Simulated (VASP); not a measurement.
All values below come from PBEsol GGA, VASP's PBE PAW potentials (set 64) (plane waves; VASP).

Input for VASP

**INCAR**
```
SYSTEM = ZnF2
PREC = Accurate
ENCUT = 620
EDIFF = 1E-6
NELM = 100
ALGO = Normal
LREAL = .FALSE.
LASPH = .TRUE.
ISMEAR = 0
SIGMA = 0.05
GGA = PS
LMAXMIX = 4
LWAVE = .FALSE.
LCHARG = .FALSE.
IBRION = 2
ISIF = 3
NSW = 40
EDIFFG = -0.02
PSTRESS = 100
```

**KPOINTS**
```
K-points
0
G
  5 5 7
```

POSCAR:
```
ZnF2
1
    4.5809560699     0.0000000000     0.0000000000
    0.0000000000     4.5809560699     0.0000000000
    0.0000000000     0.0000000000     3.0905967339
Zn F
2 4
Direct
  0.0000000000   0.0000000000   1.0000000000
  0.5000000000   0.5000000000   0.5000000000
  0.3022188737   0.3022188737   0.0000000000
  0.8022188737   0.1977811263   0.5000000000
  0.1977811263   0.8022188737   0.5000000000
  0.6977811263   0.6977811263   1.0000000000
```

POTCAR, in this order: Zn F (PBE.64 set). Program: vasp_std.

Output

### OSZICAR
```
       N       E                     dE             d eps       ncg     rms          rms(c)
DAV:   1     0.657683790576E+03    0.65768E+03   -0.31034E+04  1496   0.266E+03
DAV:   2     0.471629942104E+02   -0.61052E+03   -0.58298E+03  1642   0.601E+02
DAV:   3    -0.249753227785E+02   -0.72138E+02   -0.71687E+02  1733   0.211E+02
DAV:   4    -0.266963257704E+02   -0.17210E+01   -0.17193E+01  1740   0.349E+01
DAV:   5    -0.267115254975E+02   -0.15200E-01   -0.15199E-01  1712   0.326E+00    0.160E+01
DAV:   6    -0.245063275784E+02    0.22052E+01   -0.64003E+00  2464   0.435E+01    0.105E+01
DAV:   7    -0.245887537929E+02   -0.82426E-01   -0.18339E+00  1516   0.990E+00    0.596E+00
DAV:   8    -0.246013351895E+02   -0.12581E-01   -0.55461E-01  2309   0.169E+01    0.155E+00
DAV:   9    -0.245576859055E+02    0.43649E-01   -0.15022E-01  2506   0.128E+01    0.273E-01
DAV:  10    -0.245606581322E+02   -0.29722E-02   -0.49766E-02  2246   0.315E+00    0.209E-01
DAV:  11    -0.245602573271E+02    0.40081E-03   -0.51220E-03  2314   0.141E+00    0.715E-02
DAV:  12    -0.245603581985E+02   -0.10087E-03   -0.12321E-03  1579   0.263E-01    0.396E-02
DAV:  13    -0.245603230307E+02    0.35168E-04   -0.10851E-04  2026   0.202E-01    0.744E-03
DAV:  14    -0.245603240250E+02   -0.99422E-06   -0.14154E-05  2248   0.727E-02    0.576E-03
DAV:  15    -0.245603237756E+02    0.24940E-06   -0.49949E-06  1635   0.635E-02
   1 F= -.20512291E+02 E0= -.20512291E+02  d E =-.205123E+02
```

### OUTCAR
```
------------------------ aborting loop because EDIFF is reached ----------------------------------------
  FORCE on cell =-STRESS in cart. coord.  units (eV):
  Direction    XX          YY          ZZ          XY          YZ          ZX
  --------------------------------------------------------------------------------------
  Total        4.0443268      4.0443268      4.1463711      0.0000000      0.0000000      0.0000000
  in kB       99.9084525     99.9084525    102.4292879      0.0000000      0.0000000      0.0000000
  external PRESSURE =       0.7487310 kB  Pullay stress =     100.0000000 kB
  volume of cell :       64.86
      direct lattice vectors                 reciprocal lattice vectors
     4.580956070  0.000000000  0.000000000     0.218295043  0.000000000  0.000000000
     0.000000000  4.580956070  0.000000000     0.000000000  0.218295043  0.000000000
     0.000000000  0.000000000  3.090596734     0.000000000  0.000000000  0.323562110
 POSITION                                       TOTAL-FORCE (eV/Angst)
 -----------------------------------------------------------------------------------
      0.00000      0.00000      0.00000        -0.000000      0.000000     -0.000000
      2.29048      2.29048      1.54530        -0.000000      0.000000     -0.000000
      1.38445      1.38445      0.00000         0.012913      0.012913      0.000000
      3.67493      0.90603      1.54530         0.012913     -0.012913     -0.000000
      0.90603      3.67493      1.54530        -0.012913      0.012913     -0.000000
      3.19650      3.19650      0.00000        -0.012913     -0.012913     -0.000000
 -----------------------------------------------------------------------------------
    total drift:                               -0.000000      0.000000      0.000000
  FREE ENERGIE OF THE ION-ELECTRON SYSTEM (eV)
  ---------------------------------------------------
  free  energy   TOTEN  =       -24.5603237756 eV

  energy  without entropy=      -24.5603237756  energy(sigma->0) =      -24.56032378
  enthalpy is  TOTEN    =       -20.5122910672 eV   P V=        4.0480327084

 reached required accuracy - stopping structural energy minimisation
```
(Selected blocks of OUTCAR.)

The compound is ZnF2 in the rutile structure. It was relaxed first under an external pressure of 10 GPa.
